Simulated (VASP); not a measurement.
Method: r2SCAN meta-GGA, VASP's PBE PAW potentials (set 64) (plane waves; VASP).

VASP input:

KPOINTS:
```
Regular mesh
0
Gamma
  6 6 4
0 0 0
```

INCAR:
```
ALGO=Normal
EDIFF=1E-7
ENCUT=480
ISIF=2
ISMEAR=0
LASPH=.TRUE.
LCHARG=.FALSE.
LMAXMIX=4
LMIXTAU=.TRUE.
LREAL=.FALSE.
LWAVE=.FALSE.
METAGGA=R2SCAN
NELM=100
PREC=Accurate
SIGMA=0.05
SYSTEM=CdSe
```

**POSCAR**
```
CdSe
1
    2.1684611177    -3.7558845876    -0.0375588459
    2.1684611177     3.7558845876     0.0375588459
    0.0000000000     0.0706648548     7.0664854751
Cd Se
2 2
Direct
  0.6666670000   0.3333330000   0.5000101551
  0.3333330000   0.6666670000   0.0000101551
  0.6666670000   0.3333330000   0.8759898449
  0.3333330000   0.6666670000   0.3759898449
```

POTCAR, in this order: Cd Se (PBE.64 set). Program: vasp_std.

Output of the run:

### OUTCAR
```
 ion  position               nearest neighbor table
   1  0.667  0.333  0.500-   4 2.64   3 2.66   4 2.66   4 2.66
   2  0.333  0.667  0.000-   3 2.64   3 2.64   4 2.66   3 2.67
   3  0.667  0.333  0.876-   2 2.64   2 2.64   1 2.66   2 2.67
   4  0.333  0.667  0.376-   1 2.64   2 2.66   1 2.66   1 2.66
  LATTYP: Found a base centered monoclinic cell.
 ALAT       =     7.5121447543
 B/A-ratio  =     0.5773214411
 C/A-ratio  =     0.9407218606
 COS(beta)  =    -0.0199980002
 Subroutine PRICEL returns:
 Original cell was already a primitive cell.
 Subroutine GETGRP returns: Found  2 space group operations
The static configuration has the point symmetry C_1h.
The dynamic configuration has the point symmetry C_1h.
 Subroutine INISYM returns: Found  2 space group operations
 Subroutine IBZKPT returns following result:
 Found     47 irreducible k-points:

 Following reciprocal coordinates:
            Coordinates               Weight
  0.000000  0.000000  0.000000      1.000000
  0.166667 -0.000000 -0.000000      4.000000
  0.333333 -0.000000 -0.000000      4.000000
  0.500000 -0.000000 -0.000000      2.000000
  0.166667  0.166667  0.000000      2.000000
  0.333333  0.166667  0.000000      4.000000
  0.500000  0.166667 -0.000000      4.000000
 -0.333333  0.166667  0.000000      4.000000
 -0.166667  0.166667  0.000000      2.000000
  0.333333  0.333333  0.000000      2.000000
  0.500000  0.333333 -0.000000      4.000000
 -0.333333  0.333333  0.000000      2.000000
  0.500000  0.500000  0.000000      1.000000
  0.000000 -0.000000  0.250000      2.000000
  0.166667 -0.000000  0.250000      4.000000
  0.333333 -0.000000  0.250000      4.000000
  0.500000 -0.000000  0.250000      4.000000
 -0.333333  0.000000  0.250000      4.000000
 -0.166667  0.000000  0.250000      4.000000
  0.166667  0.166667  0.250000      4.000000
  0.333333  0.166667  0.250000      4.000000
  0.500000  0.166667  0.250000      4.000000
 -0.333333  0.166667  0.250000      4.000000
 -0.166667  0.166667  0.250000      2.000000
  0.166667  0.333333  0.250000      4.000000
  0.333333  0.333333  0.250000      4.000000
  0.500000  0.333333  0.250000      4.000000
 -0.333333  0.333333  0.250000      2.000000
  0.166667  0.500000  0.250000      4.000000
  0.333333  0.500000  0.250000      4.000000
  0.500000  0.500000  0.250000      2.000000
  0.166667 -0.333333  0.250000      4.000000
  0.333333 -0.333333  0.250000      2.000000
  0.166667 -0.166667  0.250000      2.000000
  0.000000 -0.000000  0.500000      1.000000
  0.166667  0.000000  0.500000      4.000000
  0.333333 -0.000000  0.500000      4.000000
  0.500000 -0.000000  0.500000      2.000000
  0.166667  0.166667  0.500000      2.000000
  0.333333  0.166667  0.500000      4.000000
   k-points           NKPTS =     47   k-points in BZ     NKDIM =     47   number of bands    NBANDS=     22
   number of dos      NEDOS =    301   number of ions     NIONS =      4
   total plane-waves  NPLWV =  51200
   dimension x,y,z NGX =    32 NGY =   32 NGZ =   50
   dimension x,y,z NGXF=    64 NGYF=   64 NGZF=  100
   ions per type =               2   2
   PREC   = accura    normal or accurate (medium, high low for compatibility)
   ISTART =      0    job   : 0-new  1-cont  2-samecut
   ICHARG =      2    charge: 1-file 2-atom 10-const
   ISPIN  =      1    spin polarized calculation?
   LNONCOLLINEAR =      F non collinear calculations
   LSORBIT =      F    spin-orbit coupling
   INIWAV =      1    electr: 0-lowe 1-rand  2-diag
   ENCUT  =  480.0 eV  35.28 Ry    5.94 a.u.   7.75  7.75 12.62*2*pi/ulx,y,z
...
```

### OSZICAR
```
       N       E                     dE             d eps       ncg     rms          rms(c)
DAV:   1     0.169809871320E+03    0.16981E+03   -0.16932E+04  2068   0.141E+03
DAV:   2    -0.682114575255E+02   -0.23802E+03   -0.23289E+03  2296   0.345E+02
DAV:   3    -0.814697436153E+02   -0.13258E+02   -0.13195E+02  2470   0.819E+01
DAV:   4    -0.815835371356E+02   -0.11379E+00   -0.11374E+00  2284   0.750E+00
DAV:   5    -0.815845013311E+02   -0.96420E-03   -0.96414E-03  2494   0.633E-01    0.840E+00
DAV:   6    -0.753149439706E+02    0.62696E+01   -0.67040E+00  2350   0.342E+01    0.978E+00
DAV:   7    -0.733355724301E+02    0.19794E+01   -0.61919E-01  2068   0.822E+00    0.719E+00
DAV:   8    -0.736197249534E+02   -0.28415E+00   -0.58239E-01  2068   0.782E+00    0.721E-01
DAV:   9    -0.710878338177E+02    0.25319E+01   -0.11963E+00  2074   0.772E+00    0.825E-01
DAV:  10    -0.712336208711E+02   -0.14579E+00   -0.66880E-02  2140   0.215E+00    0.809E-01
DAV:  11    -0.712246201842E+02    0.90007E-02   -0.56101E-03  2428   0.683E-01    0.910E-01
DAV:  12    -0.714333093664E+02   -0.20869E+00   -0.65804E-02  2188   0.146E+00    0.343E-01
DAV:  13    -0.718044008792E+02   -0.37109E+00   -0.25763E-01  2194   0.319E+00    0.466E-01
DAV:  14    -0.717944179919E+02    0.99829E-02   -0.66263E-02  2140   0.216E+00    0.306E-01
DAV:  15    -0.718079222150E+02   -0.13504E-01   -0.77796E-03  2140   0.753E-01    0.113E-01
DAV:  16    -0.718175039247E+02   -0.95817E-02   -0.46886E-03  2230   0.408E-01    0.803E-02
DAV:  17    -0.718225487225E+02   -0.50448E-02   -0.14522E-03  2086   0.360E-01    0.637E-02
DAV:  18    -0.718249725633E+02   -0.24238E-02   -0.25748E-03  2092   0.414E-01    0.383E-02
DAV:  19    -0.718253402879E+02   -0.36772E-03   -0.24684E-04  2080   0.152E-01    0.321E-02
DAV:  20    -0.718252228063E+02    0.11748E-03   -0.14151E-04  2116   0.953E-02    0.219E-02
DAV:  21    -0.718253076803E+02   -0.84874E-04   -0.97776E-05  2140   0.982E-02    0.799E-03
DAV:  22    -0.718253356340E+02   -0.27954E-04   -0.19143E-05  2290   0.362E-02    0.811E-03
DAV:  23    -0.718253416910E+02   -0.60570E-05   -0.67655E-06  2188   0.190E-02    0.963E-03
DAV:  24    -0.718253434901E+02   -0.17991E-05   -0.19215E-06  2098   0.982E-03    0.531E-03
DAV:  25    -0.718253431514E+02    0.33871E-06   -0.72954E-07  2368   0.457E-03    0.212E-03
DAV:  26    -0.718253433927E+02   -0.24129E-06   -0.55172E-08  1352   0.258E-03    0.197E-03
DAV:  27    -0.718253435259E+02   -0.13329E-06   -0.69936E-08  1196   0.233E-03    0.608E-04
DAV:  28    -0.718253434916E+02    0.34312E-07   -0.39671E-08  1088   0.119E-03
   1 F= -.71825343E+02 E0= -.71825343E+02  d E =-.147829E-11
```

**OUTCAR**
```
------------------------ aborting loop because EDIFF is reached ----------------------------------------
  FORCE on cell =-STRESS in cart. coord.  units (eV):
  Direction    XX          YY          ZZ          XY          YZ          ZX
  --------------------------------------------------------------------------------------
  Total        0.2698776      0.2761677      0.3070029      0.0000000     -0.3003884      0.0000000
  in kB        3.7568471      3.8444083      4.2736516      0.0000000     -4.1815738      0.0000000
  external PRESSURE =       3.9583023 kB  Pullay stress =       0.0000000 kB
  volume of cell :      115.09
      direct lattice vectors                 reciprocal lattice vectors
     2.168461118 -3.755884588 -0.037558846     0.230578264 -0.133137745  0.001331377
     2.168461118  3.755884588  0.037558846     0.230578264  0.133137745 -0.001331377
     0.000000000  0.070664855  7.066485475     0.000000000 -0.001415272  0.141527215
  FREE ENERGIE OF THE ION-ELECTRON SYSTEM (eV)
  ---------------------------------------------------
  free  energy   TOTEN  =       -71.8253434916 eV

  energy  without entropy=      -71.8253434916  energy(sigma->0) =      -71.82534349
```
(Selected blocks of OUTCAR.)

The compound is CdSe in the wurtzite structure. This cell was strained or had an atom moved on purpose.
